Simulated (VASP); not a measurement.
Method: PBE GGA, VASP's PBE PAW potentials (set 64) (plane waves; VASP).

VASP input:

POSCAR:
```
CdO(110) slab
1.0
  3.3818138864   0.0000000000   0.0000000000
  0.0000000000   4.7826068788   0.0000000000
  0.0000000000   0.0000000000  25.4090806342
Cd O
6 6
Cartesian
  0.0000000000   0.0000000000   8.4772823901
  1.6909069432   2.3913034394  10.1681804791
  0.0000000000   0.0000000000  11.8590785681
  1.6909069432   2.3913034394  13.5500020661
  0.0000000000   0.0000000000  15.2409001551
  1.6909069432   2.3913034394  16.9317982441
  1.6909069432   0.0000000000  10.1681804791
  0.0000000000   2.3913034394   8.4772823901
  1.6909069432   0.0000000000  13.5500020661
  0.0000000000   2.3913034394  11.8590785681
  1.6909069432   0.0000000000  16.9317982441
  0.0000000000   2.3913034394  15.2409001551
```

### INCAR
```
# general
SYSTEM  = CdO(110) slab
PREC    = Normal
ENCUT   = 450
LREAL   = .FALSE.
LASPH   = .TRUE.

# electronic loop
EDIFF   = 1E-5
NELM    = 100
NELMIN  = 4
ALGO    = Normal
LMAXMIX = 4

# smearing
ISMEAR  = 0
SIGMA   = 0.05

# functional
GGA     = PE

# ions
IBRION  = 2
NSW     = 50
ISIF    = 2
EDIFFG  = -0.03

# output
LWAVE   = .TRUE.
LCHARG  = .FALSE.

# other
LDIPOL  = .TRUE.
IDIPOL  = 3
DIPOL   = 0.5 0.5 0.5
```

**KPOINTS**
```
kpoints
0
G
6 4 1
```

POTCAR, in this order: Cd O (PBE.64 set). Program: vasp_std.

Output

OSZICAR:
```
       N       E                     dE             d eps       ncg     rms          rms(c)
DAV:   1     0.860981772638E+03    0.86098E+03   -0.49547E+04  1600   0.133E+03
DAV:   2     0.373457049233E+02   -0.82364E+03   -0.79887E+03  1840   0.374E+02
DAV:   3    -0.540805111461E+02   -0.91426E+02   -0.89631E+02  1704   0.113E+02
DAV:   4    -0.567300455319E+02   -0.26495E+01   -0.26359E+01  1752   0.194E+01
DAV:   5    -0.567843989592E+02   -0.54353E-01   -0.54310E-01  1720   0.249E+00    0.247E+01
DAV:   6    -0.444622264453E+02    0.12322E+02   -0.66231E+01  2496   0.601E+01    0.201E+01
DAV:   7    -0.443205777122E+02    0.14165E+00   -0.98811E+00  1736   0.141E+01    0.122E+01
DAV:   8    -0.444873151725E+02   -0.16674E+00   -0.53135E+00  2024   0.104E+01    0.653E+00
DAV:   9    -0.439543310313E+02    0.53298E+00   -0.24171E+00  1936   0.611E+00    0.220E+00
DAV:  10    -0.439103999420E+02    0.43931E-01   -0.45663E-01  1720   0.255E+00    0.760E-01
DAV:  11    -0.439128529079E+02   -0.24530E-02   -0.27507E-02  1672   0.790E-01    0.564E-01
DAV:  12    -0.439121206657E+02    0.73224E-03   -0.92510E-03  1800   0.385E-01    0.456E-01
DAV:  13    -0.439129340291E+02   -0.81336E-03   -0.17737E-03  1800   0.271E-01    0.231E-01
DAV:  14    -0.439129814585E+02   -0.47429E-04   -0.50426E-04  1776   0.965E-02    0.180E-01
DAV:  15    -0.439131226170E+02   -0.14116E-03   -0.11484E-04  1736   0.555E-02    0.600E-02
DAV:  16    -0.439134175880E+02   -0.29497E-03   -0.35483E-04  1672   0.632E-02    0.528E-02
DAV:  17    -0.439134745917E+02   -0.57004E-04   -0.34955E-05  1400   0.303E-02    0.522E-02
DAV:  18    -0.439135891747E+02   -0.11458E-03   -0.15216E-05  1144   0.202E-02    0.249E-02
DAV:  19    -0.439137585492E+02   -0.16937E-03   -0.18293E-05  1168   0.165E-02    0.131E-02
DAV:  20    -0.439138268538E+02   -0.68305E-04   -0.12369E-05  1120   0.118E-02    0.795E-03
DAV:  21    -0.439138555273E+02   -0.28673E-04   -0.40544E-06  1128   0.767E-03    0.232E-03
DAV:  22    -0.439138672124E+02   -0.11685E-04   -0.86240E-07  1112   0.363E-03    0.501E-03
DAV:  23    -0.439138784983E+02   -0.11286E-04   -0.36563E-07  1088   0.253E-03    0.218E-03
DAV:  24    -0.439138881216E+02   -0.96234E-05   -0.33098E-07  1096   0.153E-03
   1 F= -.43913888E+02 E0= -.43911893E+02  d E =-.439139E+02
       N       E                     dE             d eps       ncg     rms          rms(c)
DAV:   1    -0.439688945331E+02   -0.55016E-01   -0.51293E+01  1536   0.305E+01    0.118E+00
DAV:   2    -0.440181430198E+02   -0.49248E-01   -0.57398E-01  1664   0.323E+00    0.418E-01
DAV:   3    -0.440173723983E+02    0.77062E-03   -0.68563E-03  1744   0.394E-01    0.264E-01
DAV:   4    -0.440172145347E+02    0.15786E-03   -0.21087E-03  1768   0.210E-01    0.100E-01
DAV:   5    -0.440171801461E+02    0.34389E-04   -0.98345E-04  1896   0.143E-01    0.410E-02
DAV:   6    -0.440171775161E+02    0.26300E-05   -0.13528E-04  1536   0.516E-02    0.237E-02
DAV:   7    -0.440171780686E+02   -0.55254E-06   -0.32092E-05  1328   0.262E-02
   2 F= -.44017178E+02 E0= -.44015172E+02  d E =-.103290E+00
       N       E                     dE             d eps       ncg     rms          rms(c)
DAV:   1    -0.439488838563E+02    0.68294E-01   -0.13230E+02  1536   0.491E+01    0.209E+00
DAV:   2    -0.440837059550E+02   -0.13482E+00   -0.15507E+00  1680   0.550E+00    0.755E-01
DAV:   3    -0.440811903669E+02    0.25156E-02   -0.18688E-02  1704   0.672E-01    0.468E-01
DAV:   4    -0.440803452503E+02    0.84512E-03   -0.46516E-03  1728   0.346E-01    0.118E-01
DAV:   5    -0.440804567490E+02   -0.11150E-03   -0.11932E-03  1696   0.163E-01    0.572E-02
DAV:   6    -0.440804528963E+02    0.38528E-05   -0.15852E-04  1704   0.596E-02    0.336E-02
DAV:   7    -0.440804531501E+02   -0.25380E-06   -0.35133E-05  1368   0.336E-02
   3 F= -.44080453E+02 E0= -.44078531E+02  d E =-.166565E+00
       N       E                     dE             d eps       ncg     rms          rms(c)
DAV:   1    -0.440803893374E+02    0.63559E-04   -0.15022E-01  1552   0.165E+00    0.683E-02
DAV:   2    -0.440805326450E+02   -0.14331E-03   -0.16676E-03  1680   0.170E-01    0.340E-02
DAV:   3    -0.440805320330E+02    0.61198E-06   -0.23675E-05  1152   0.248E-02    0.188E-02
DAV:   4    -0.440805366876E+02   -0.46546E-05   -0.72586E-06   960   0.135E-02
   4 F= -.44080537E+02 E0= -.44078611E+02  d E =-.166649E+00
       N       E                     dE             d eps       ncg     rms          rms(c)
DAV:   1    -0.440828674564E+02   -0.23354E-02   -0.65212E+00  1536   0.108E+01    0.466E-01
DAV:   2    -0.440880719241E+02   -0.52045E-02   -0.70876E-02  1696   0.121E+00    0.200E-01
DAV:   3    -0.440877375381E+02    0.33439E-03   -0.20743E-03  1752   0.256E-01    0.138E-01
DAV:   4    -0.440875915338E+02    0.14600E-03   -0.72431E-04  2048   0.232E-01    0.563E-02
DAV:   5    -0.440875939775E+02   -0.24437E-05   -0.33547E-04  1704   0.106E-01    0.186E-02
DAV:   6    -0.440875962794E+02   -0.23019E-05   -0.70483E-05  1576   0.630E-02
   5 F= -.44087596E+02 E0= -.44085640E+02  d E =-.705959E-02
       N       E                     dE             d eps       ncg     rms          rms(c)
DAV:   1    -0.440875736727E+02    0.20305E-04   -0.56185E-01  1536   0.317E+00    0.145E-01
DAV:   2    -0.440880236270E+02   -0.44995E-03   -0.61460E-03  1688   0.357E-01    0.624E-02
DAV:   3    -0.440879968050E+02    0.26822E-04   -0.18573E-04  1712   0.769E-02    0.428E-02
DAV:   4    -0.440879855874E+02    0.11218E-04   -0.63812E-05  1448   0.694E-02    0.170E-02
DAV:   5    -0.440879875485E+02   -0.19611E-05   -0.31493E-05  1352   0.308E-02
   6 F= -.44087988E+02 E0= -.44086024E+02  d E =-.745086E-02
       N       E                     dE             d eps       ncg     rms          rms(c)
DAV:   1    -0.440882383036E+02   -0.25272E-03   -0.34105E-01  1536   0.262E+00    0.856E-02
DAV:   2    -0.440886026350E+02   -0.36433E-03   -0.40800E-03  1680   0.265E-01    0.371E-02
DAV:   3    -0.440885918812E+02    0.10754E-04   -0.49391E-05  1408   0.369E-02    0.210E-02
DAV:   4    -0.440885897386E+02    0.21426E-05   -0.22443E-05  1256   0.249E-02
   7 F= -.44088590E+02 E0= -.44086625E+02  d E =-.602190E-03
       N       E                     dE             d eps       ncg     rms          rms(c)
DAV:   1    -0.440866814053E+02    0.19105E-02   -0.30724E+00  1536   0.785E+00    0.264E-01
DAV:   2    -0.440899519065E+02   -0.32705E-02   -0.36811E-02  1680   0.793E-01    0.107E-01
DAV:   3    -0.440898724693E+02    0.79437E-04   -0.42382E-04  1760   0.107E-01    0.619E-02
DAV:   4    -0.440898410834E+02    0.31386E-04   -0.20084E-04  1680   0.732E-02    0.326E-02
DAV:   5    -0.440898394002E+02    0.16833E-05   -0.76896E-05  1464   0.431E-02
   8 F= -.44089839E+02 E0= -.44087874E+02  d E =-.185185E-02
```

File OUTCAR:
```
------------------------ aborting loop because EDIFF is reached ----------------------------------------
  FORCE on cell =-STRESS in cart. coord.  units (eV):
  Direction    XX          YY          ZZ          XY          YZ          ZX
  --------------------------------------------------------------------------------------
  Total        1.4228093     -9.5987465     -1.8134137      0.0000000      0.0000000      0.0000000
  in kB        5.5469460    -37.4215494     -7.0697514      0.0000000      0.0000000      0.0000000
  external PRESSURE =     -12.9814516 kB  Pullay stress =       0.0000000 kB
  volume of cell :      410.96
      direct lattice vectors                 reciprocal lattice vectors
     3.381813886  0.000000000  0.000000000     0.295699300  0.000000000  0.000000000
     0.000000000  4.782606879  0.000000000     0.000000000  0.209090989  0.000000000
     0.000000000  0.000000000 25.409080634     0.000000000  0.000000000  0.039356009
 POSITION                                       TOTAL-FORCE (eV/Angst)
 -----------------------------------------------------------------------------------
      0.00000      0.00000      8.55202         0.000000      0.000000      0.029472
      1.69091      2.39130     10.08716         0.000000      0.000000      0.004886
      0.00000      0.00000     11.88880         0.000000      0.000000     -0.008964
      1.69091      2.39130     13.52028         0.000000      0.000000      0.008964
      0.00000      0.00000     15.32192         0.000000      0.000000     -0.004886
      1.69091      2.39130     16.85706         0.000000      0.000000     -0.029472
      1.69091      0.00000     10.11462         0.000000      0.000000      0.022183
      0.00000      2.39130      8.55602         0.000000      0.000000      0.010534
      1.69091      0.00000     13.53306         0.000000      0.000000     -0.017666
      0.00000      2.39130     11.87602         0.000000      0.000000      0.017666
      1.69091      0.00000     16.85306         0.000000      0.000000     -0.010534
      0.00000      2.39130     15.29446         0.000000      0.000000     -0.022183
 -----------------------------------------------------------------------------------
    total drift:                                0.000000      0.000000      0.000000
  FREE ENERGIE OF THE ION-ELECTRON SYSTEM (eV)
  ---------------------------------------------------
  free  energy   TOTEN  =       -44.0898394002 eV

  energy  without entropy=      -44.0859095872  energy(sigma->0) =      -44.08787449

 reached required accuracy - stopping structural energy minimisation
```
(Selected blocks of OUTCAR.)

### CONTCAR
```
CdO(110) slab
   1.00000000000000
     3.3818138863999998    0.0000000000000000    0.0000000000000000
     0.0000000000000000    4.7826068788000002    0.0000000000000000
     0.0000000000000000    0.0000000000000000   25.4090806341999986
  Cd              O
     6     6
Direct
     0.0000000000000000    0.0000000000000000    0.3365734053124295
     0.5000000000000000    0.5000000000000000    0.3969902179713507
     0.0000000000000000    0.0000000000000000    0.4678957735336102
     0.5000000000000000    0.5000000000000000    0.5321042264663897
     0.0000000000000000    0.0000000000000000    0.6030097820286494
     0.5000000000000000    0.5000000000000000    0.6634265946875704
     0.5000000000000000    0.0000000000000000    0.3980709202367778
     0.0000000000000000    0.5000000000000000    0.3367307062681829
     0.5000000000000000    0.0000000000000000    0.5326073849792288
     0.0000000000000000    0.5000000000000000    0.4673926150207712
     0.5000000000000000    0.0000000000000000    0.6632692937318170
     0.0000000000000000    0.5000000000000000    0.6019290797632223
```

### OUTCAR
```
 val. band max:       -2.2838178268   @ k =   0.0000   0.2500   0.0000

 cond. band min:      -1.9910998827   @ k =   0.0000   0.0000   0.0000


 Fermi energy:        -2.2655593579

 k-point     1 :       0.0000    0.0000    0.0000
  band No.  band energies     occupation
      1     -19.4902      2.00000
      2     -19.3755      2.00000
      3     -19.0047      2.00000
      4     -18.8278      2.00000
      5     -18.3974      2.00000
      6     -18.3846      2.00000
      7     -10.0898      2.00000
      8     -10.0796      2.00000
      9      -9.8839      2.00000
     10      -9.8786      2.00000
     11      -9.6979      2.00000
     12      -9.6944      2.00000
     13      -9.6024      2.00000
     14      -9.5468      2.00000
     15      -9.5037      2.00000
     16      -9.5027      2.00000
     17      -9.3349      2.00000
     18      -9.2274      2.00000
     19      -9.2242      2.00000
     20      -9.2026      2.00000
     21      -9.2003      2.00000
     22      -9.1264      2.00000
     23      -9.0680      2.00000
     24      -9.0302      2.00000
     25      -8.9597      2.00000
     26      -8.8322      2.00000
     27      -8.8170      2.00000
     28      -8.7742      2.00000
     29      -8.7572      2.00000
     30      -8.7075      2.00000
     31      -8.5790      2.00000
     32      -8.5707      2.00000
     33      -8.4587      2.00000
     34      -8.4349      2.00000
     35      -8.3060      2.00000
     36      -8.2298      2.00000
     37      -6.2037      2.00000
     38      -5.6486      2.00000
     39      -5.6405      2.00000
     40      -5.6165      2.00000
     41      -5.0748      2.00000
     42      -5.0010      2.00000
     43      -4.8078      2.00000
     44      -4.2602      2.00000
     45      -4.0244      2.00000
     46      -3.9851      2.00000
     47      -3.7521      2.00000
     48      -3.7132      2.00000
     49      -3.6769      2.00000
     50      -3.6684      2.00000
     51      -3.2940      2.00000
...
```

At this cut-off the stress carries a Pulay error, which pulls relaxed volumes low.

The cell is a thin slab with vacuum, built from CdO (rock salt): (110) face.
